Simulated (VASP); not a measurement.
## A VASP study of SnO2 (Cassiterite) (LDA): structure first, properties next

Wanted: the relaxed cell of SnO2 (Cassiterite) and its properties. The steps: full relaxation (LDA), density, ELF and potential (LDA), band structure (LDA), total and projected DOS (LDA), zone-centre phonons (LDA), volume scan with LDA, fit for LDA and response to an electric field (LDA). Left out of this account: 1 further run (relaxation: it shows nothing beyond the runs told). The start is a cell from a database of measured crystal structures.

Method: LDA; plane waves and PAW (Sn_d, O), in VASP 6.6.1.

## Step 1: The starting structure

Before any relaxation, the start is as follows. It takes space group P4_2/mnm (No. 136, tetragonal). Conventional cell: a = 4.738 Å, b = 4.738 Å, c = 3.187 Å, α = 90.00°, β = 90.00°, γ = 90.00°. Nearest to Sn lie 6 O at 2.05 to 2.06 Å. O has 3 Sn at 2.05 to 2.06 Å nearest. Farther neighbours and most contacts between anions are not listed.

Coordinates:

```xyz
6
Lattice="4.7380 0.0000 0.0000 0.0000 4.7380 0.0000 0.0000 0.0000 3.1865" Properties=species:S:1:pos:R:3 pbc="T T T"
Sn    0.0000    0.0000    0.0000
Sn    2.3690    2.3690    1.5933
O     1.4550    1.4550    0.0000
O     0.9140    3.8240    1.5933
O     3.2830    3.2830    0.0000
O     3.8240    0.9140    1.5933
```

## Step 2: Full relaxation (LDA)

Properties are meant for the cell that this level of theory prefers, so cell and atoms are relaxed first (ISIF = 3) until forces and stress are small; EDIFFG sets the threshold. LDA, the lowest rung, knows the local density alone.

Input file INCAR:

```
SYSTEM = SnO2
PREC = Accurate
ENCUT = 520
EDIFF = 1E-06
NELM = 100
ISMEAR = 0
SIGMA = 0.05
LREAL = .FALSE.
ALGO = Normal
GGA = CA
NBANDS = 32
LORBIT = 11
LWAVE = .FALSE.
LCHARG = .FALSE.
KPAR = 4
IBRION = 2
NSW = 60
ISIF = 3
EDIFFG = -0.01
```

Input file POSCAR:

```
SnO2
1.0
    4.7380000000      0.0000000000      0.0000000000
    0.0000000000      4.7380000000      0.0000000000
    0.0000000000      0.0000000000      3.1865000000
Sn O
2 4
Direct
    0.0000000000      0.0000000000      0.0000000000
    0.5000000000      0.5000000000      0.5000000000
    0.3071000000      0.3071000000      0.0000000000
    0.1929000000      0.8071000000      0.5000000000
    0.6929000000      0.6929000000      0.0000000000
    0.8071000000      0.1929000000      0.5000000000
```

Input file KPOINTS:

```
Automatic mesh
0
Gamma
4 4 6
0 0 0
```

The projector-augmented-wave data sets are Sn_d and O (LDA family, release 64).

On the command line:

```console
> mpirun -np 4 vasp_std
```

What it wrote:

```text
[banner, memory and clock lines left out]
running    4 mpi-ranks, on    1 nodes
 distrk:  each k-point on    1 cores,    4 groups
 distr:  one band on    1 cores,    1 groups

 POSCAR found type information on POSCAR SnO
 POSCAR found :  2 types and       6 ions
 LDA part: xc-table for (Slater(with rela. corr.)+CA(PZ))
 , standard interpolation
 POSCAR, INCAR and KPOINTS ok, starting setup
 FFT: planning ... GRIDC
 FFT: planning ... GRID_SOFT
 FFT: planning ... GRID
 WAVECAR not read
 entering main loop
       N       E                     dE             d eps       ncg     rms          rms(c)
DAV:   1     0.628453371898E+03    0.62845E+03   -0.26540E+04  1664   0.257E+03
DAV:   2     0.485551694215E+02   -0.57990E+03   -0.55449E+03  1680   0.669E+02
DAV:   3    -0.438773699306E+02   -0.92433E+02   -0.91257E+02  1776   0.220E+02
DAV:   4    -0.483030675557E+02   -0.44257E+01   -0.44099E+01  1832   0.532E+01
DAV:   5    -0.484428518794E+02   -0.13978E+00   -0.13974E+00  1960   0.973E+00    0.158E+01
DAV:   6    -0.423314671449E+02    0.61114E+01   -0.22129E+01  2448   0.699E+01    0.615E+00
DAV:   7    -0.423698909429E+02   -0.38424E-01   -0.21084E+00  1760   0.838E+00    0.325E+00
DAV:   8    -0.422934607297E+02    0.76430E-01   -0.29282E-01  2416   0.518E+00    0.751E-01
DAV:   9    -0.422766339106E+02    0.16827E-01   -0.67215E-02  2440   0.381E+00    0.133E-01
DAV:  10    -0.422767886745E+02   -0.15476E-03   -0.45829E-03  2192   0.587E-01    0.463E-02
DAV:  11    -0.422767959422E+02   -0.72678E-05   -0.21428E-04  2424   0.196E-01    0.216E-02
DAV:  12    -0.422768006093E+02   -0.46670E-05   -0.25526E-05  1888   0.396E-02    0.161E-02
DAV:  13    -0.422767962660E+02    0.43433E-05   -0.15416E-05  2016   0.509E-02    0.184E-03
DAV:  14    -0.422767963739E+02   -0.10794E-06   -0.15054E-06  1272   0.939E-03
   1 F= -.42276796E+02 E0= -.42276796E+02  d E =-.422768E+02
 curvature:   0.00 expect dE= 0.000E+00 dE for cont linesearch  0.000E+00
 trial: gam= 0.00000 g(F)=  0.629E-02 g(S)=  0.298E-02 ort = 0.000E+00 (trialstep = 0.100E+01)
 search vector abs. value=  0.927E-02
 bond charge predicted
       N       E                     dE             d eps       ncg     rms          rms(c)
DAV:   1    -0.422836860374E+02   -0.68898E-02   -0.22297E+00  1536   0.112E+01    0.674E-01
DAV:   2    -0.422833242996E+02    0.36174E-03   -0.90142E-02  1888   0.241E+00    0.342E-01
DAV:   3    -0.422796893890E+02    0.36349E-02   -0.64882E-03  1848   0.101E+00    0.108E-01
DAV:   4    -0.422794912550E+02    0.19813E-03   -0.17854E-03  2200   0.381E-01    0.310E-02
DAV:   5    -0.422794832320E+02    0.80230E-05   -0.13362E-04  1984   0.912E-02    0.136E-02
DAV:   6    -0.422794812776E+02    0.19544E-05   -0.10278E-05  2216   0.387E-02    0.482E-03
DAV:   7    -0.422794810743E+02    0.20336E-06   -0.16048E-06  1168   0.126E-02
   2 F= -.42279481E+02 E0= -.42279481E+02  d E =-.268470E-02
[...]
3 F= -.42280043E+02 E0= -.42280043E+02  d E =-.324684E-02
[...]
4 F= -.42280200E+02 E0= -.42280200E+02  d E =-.156771E-03
 trial-energy change:   -0.000157  1 .order   -0.000168   -0.001493    0.001157
 step:   0.5242(harm=  0.5300)  dis= 0.00082  next Energy=   -42.280457 (dE=-0.414E-03)
 bond charge predicted
       N       E                     dE             d eps       ncg     rms          rms(c)
DAV:   1    -0.422825714409E+02   -0.23713E-02   -0.75826E-02  1960   0.381E+00    0.307E-01
DAV:   2    -0.422808654568E+02    0.17060E-02   -0.52609E-03  2176   0.845E-01    0.113E-01
DAV:   3    -0.422804983827E+02    0.36707E-03   -0.83100E-04  2256   0.605E-01    0.314E-02
DAV:   4    -0.422804593304E+02    0.39052E-04   -0.14274E-04  2376   0.236E-01    0.892E-03
DAV:   5    -0.422804593436E+02   -0.13171E-07   -0.40172E-05  1840   0.510E-02    0.365E-03
DAV:   6    -0.422804583221E+02    0.10215E-05   -0.14436E-06  1152   0.123E-02    0.185E-03
DAV:   7    -0.422804583036E+02    0.18487E-07   -0.36611E-07   864   0.651E-03
   5 F= -.42280458E+02 E0= -.42280458E+02  d E =-.415088E-03
 curvature:  -0.31 expect dE=-0.481E-05 dE for cont linesearch -0.253E-07
 trial: gam=-0.00141 g(F)=  0.534E-05 g(S)=  0.102E-04 ort = 0.123E-04 (trialstep = 0.858E+00)
 search vector abs. value=  0.155E-04
 reached required accuracy - stopping structural energy minimisation
```

Elapsed: 56 s, on 4 MPI ranks of AMD EPYC 7R43, shared host; peak memory 0.6 GiB.

The logs omit lines about the potential files and the build; timing stands in the text.

From OUTCAR (step 2):

```text
ion  position               nearest neighbor table
   1  0.000  0.000  0.000-   4 2.05   6 2.05   4 2.05   6 2.05   5 2.06   3 2.06   2 3.71   2 3.71
                             2 3.71   2 3.71   2 3.71   2 3.71   2 3.71   2 3.71
   2  0.500  0.500  0.500-   3 2.05   5 2.05   3 2.05   5 2.05   4 2.06   6 2.06   1 3.71   1 3.71
                             1 3.71   1 3.71   1 3.71   1 3.71   1 3.71   1 3.71
   3  0.307  0.307  0.000-   2 2.05   2 2.05   1 2.06
   4  0.193  0.807  0.500-   1 2.05   1 2.05   2 2.06
   5  0.693  0.693  0.000-   2 2.05   2 2.05   1 2.06
   6  0.807  0.193  0.500-   1 2.05   1 2.05   2 2.06

  LATTYP: Found a simple tetragonal cell.
 ALAT       =     4.7380000000
 C/A-ratio  =     0.6725411566

 Subroutine GETGRP returns: Found 16 space group operations
 (whereof  8 operations were pure point group operations)

The static configuration has the point symmetry D_2h.
 The point group associated with its full space group is D_4h.

 Found     24 irreducible k-points:

   k-points           NKPTS =     24   k-points in BZ     NKDIM =     24   number of bands    NBANDS=     32

   dimension x,y,z NGX =    36 NGY =   36 NGZ =   24
   dimension x,y,z NGXF=    72 NGYF=   72 NGZF=   48

   ENCUT  =  520.0 eV  38.22 Ry    6.18 a.u.   8.81  8.81  5.92*2*pi/ulx,y,z

   NELECT =      52.0000    total number of electrons

 k-points in reciprocal lattice and weights: Automatic mesh
   0.00000000  0.00000000  0.00000000       0.010
   0.25000000  0.00000000  0.00000000       0.042
   0.50000000  0.00000000  0.00000000       0.021
   0.25000000  0.25000000  0.00000000       0.042
   0.50000000  0.25000000  0.00000000       0.042
   0.50000000  0.50000000  0.00000000       0.010
   0.00000000  0.00000000  0.16666667       0.021
   0.25000000  0.00000000  0.16666667       0.083
   0.50000000  0.00000000  0.16666667       0.042
[...]
0.50000000  0.25000000  0.50000000       0.042
   0.50000000  0.50000000  0.50000000       0.010

 average (electrostatic) potential at core
       1 -99.1947       2 -99.1947       3 -68.9841       4 -68.9841       5 -68.9841
       6 -68.9841

 E-fermi :   6.0923

 k-point     1 :       0.0000    0.0000    0.0000
  band No.  band energies     occupation
    ...
     22       4.5963      2.00000
     23       4.5963      2.00000
     24       5.0731      2.00000
     25       5.0731      2.00000
     26       5.8781      2.00000
     27       7.0155      0.00000
     28      11.7949      0.00000
     29      11.9253      0.00000
     30      11.9253      0.00000
     31      15.9654      0.00000
    ...

 k-point     2 :       0.2500    0.0000    0.0000
  band No.  band energies     occupation
    ...
     22       4.2204      2.00000
     23       4.6109      2.00000
     24       4.6344      2.00000
     25       5.1161      2.00000
     26       5.5803      2.00000
     27       8.3229      0.00000
     28      11.3768      0.00000
     29      12.1963      0.00000
     30      12.3663      0.00000
     31      16.4777      0.00000
    ...

 k-point     3 :       0.5000    0.0000    0.0000
  band No.  band energies     occupation
    ...
     22       3.8485      2.00000
     23       4.6386      2.00000
     24       4.6386      2.00000
     25       5.2283      2.00000
     26       5.2283      2.00000
     27      10.1815      0.00000
     28      10.1815      0.00000
     29      12.6809      0.00000
     30      12.6809      0.00000
     31      16.6597      0.00000
    ...

  Total       -0.0169390     -0.0169390      0.0262981     -0.0000000      0.0000000      0.0000000
  in kB       -0.3796221     -0.3796221      0.5893711     -0.0000000      0.0000000      0.0000000
  external PRESSURE =      -0.0566244 kB  Pullay stress =       0.0000000 kB

  energy-cutoff  :      520.00
  volume of cell :       71.49
      direct lattice vectors                 reciprocal lattice vectors
     4.729619855  0.000000000  0.000000000     0.211433483 -0.000000000  0.000000000
     0.000000000  4.729619855  0.000000000     0.000000000  0.211433483  0.000000000
     0.000000000  0.000000000  3.195901870     0.000000000  0.000000000  0.312900721

 POSITION                                       TOTAL-FORCE (eV/Angst)
 -----------------------------------------------------------------------------------
      0.00000      0.00000      0.00000         0.000000      0.000000      0.000000
      2.36481      2.36481      1.59795         0.000000      0.000000      0.000000
      1.44732      1.44732      0.00000         0.003719      0.003719      0.000000
      0.91749      3.81213      1.59795        -0.003719      0.003719      0.000000
      3.28230      3.28230      0.00000        -0.003719     -0.003719     -0.000000
      3.81213      0.91749      1.59795         0.003719     -0.003719     -0.000000
 -----------------------------------------------------------------------------------
    total drift:                                0.000000      0.000000     -0.000000

  FREE ENERGIE OF THE ION-ELECTRON SYSTEM (eV)
  ---------------------------------------------------
  free  energy   TOTEN  =       -42.2804583036 eV

  energy  without entropy=      -42.2804583036  energy(sigma->0) =      -42.28045830

 reached required accuracy - stopping structural energy minimisation

 total charge
# of ion       s       p       d       tot
------------------------------------------
    1        0.894   1.124  10.389  12.407
    2        0.894   1.124  10.389  12.407
    3        1.549   3.494   0.000   5.042
    4        1.549   3.494   0.000   5.042
    5        1.549   3.494   0.000   5.042
    6        1.549   3.494   0.000   5.042
--------------------------------------------------
tot          7.983  16.223  20.778  44.984

[... 3 further parts left out ...]
```

CONTCAR:

```
SnO2
   1.00000000000000
     4.7296198545656711    0.0000000000000000    0.0000000000000000
     0.0000000000000000    4.7296198545656711    0.0000000000000000
     0.0000000000000000    0.0000000000000000    3.1959018699635302
  Sn              O
     2     4
Direct
     0.0000000000000000    0.0000000000000000    0.0000000000000000
     0.5000000000000000    0.5000000000000000    0.5000000000000000
     0.3060111552723508    0.3060111552723508    0.0000000000000000
     0.1939888447276491    0.8060111552723509    0.5000000000000000
     0.6939888447276491    0.6939888447276491    0.0000000000000000
     0.8060111552723509    0.1939888447276491    0.5000000000000000
```

The gap is read on the k-mesh alone, so it is an upper bound where the band edges lie off the mesh. The run keeps the 16 symmetry operations of its start, so it cannot find a distortion of lower symmetry.

The steps of the relaxation:

| step | energy less that of the first step (eV) | largest force (eV/Å) | pressure (GPa) | volume (Å³) |
| --- | --- | --- | --- | --- |
| 1 | 0.0000 | 0.1805 | 0.30 | 71.53 |
| 2 | -0.0027 | 0.0533 | -0.89 | 71.76 |
| 3 | -0.0032 | 0.0152 | -0.56 | 71.70 |
| 4 | -0.0034 | 0.0221 | 0.43 | 71.33 |
| 5 | -0.0037 | 0.0053 | -0.01 | 71.49 |

```
conventional cell, symmetrised  before  after  change
                         a (Å)   4.738  4.730  -0.2 %
                         b (Å)   4.738  4.730  -0.2 %
                         c (Å)   3.187  3.196  +0.3 %
              volume (Å³/atom)   11.92  11.92  -0.1 %
```

Final coordinates:

```xyz
6
Lattice="4.7296 0.0000 0.0000 0.0000 4.7296 0.0000 0.0000 0.0000 3.1959" Properties=species:S:1:pos:R:3 pbc="T T T"
Sn    0.0000    0.0000    0.0000
Sn    2.3648    2.3648    1.5980
O     1.4473    1.4473    0.0000
O     0.9175    3.8121    1.5980
O     3.2823    3.2823    0.0000
O     3.8121    0.9175    1.5980
```

A gap read on the k-mesh alone can miss the band edges.

This step gave:

| Property | Result |
| --- | --- |
| electrons | 52 |
| bands | 32 |
| irreducible k-points | 24 |
| symmetry operations | 16 |
| free energy (TOTEN) | -42.28 eV |
| Fermi energy | 6.092 eV |
| pressure | -0.005662 GPa |
| metallic | no |
| valence top at k | 0, 0, 0 |
| conduction bottom at k | 0, 0, 0 |
| least direct gap at k | 0, 0, 0 |
| SCF cycles over all ionic steps | 41 |
| gap on the k-mesh | 1.137 eV |
| least direct gap on the k-mesh | 1.137 eV |

It ends with a largest force of 0.005 eV/Å and a pressure of -0.01 GPa. The volume lies -0.1 % from that of the database's start, which holds the thermal and zero-point expansion of its experiment.

(Part 1 of 7 ends here.)

[Lines on the potential files, build, host, timing and source positions are cut from VASP's logs without a mark.]

[Logs are printed without paths, hosts, clocks, repeated set-up lines and the standing remarks that a program may print on its own settings, such as how far it seeks lower states.]

[Hosts, paths, dates, database ids (printed as entryN), source tags and the programs' standing remarks are cut or masked in the printed files.]

[A measured line is paired with the nearest computed mode of its activity, which favours agreement.]

[In band tables of VASP the shares of atoms and orbitals are scaled to a sum of 1 inside the atoms' spheres.]
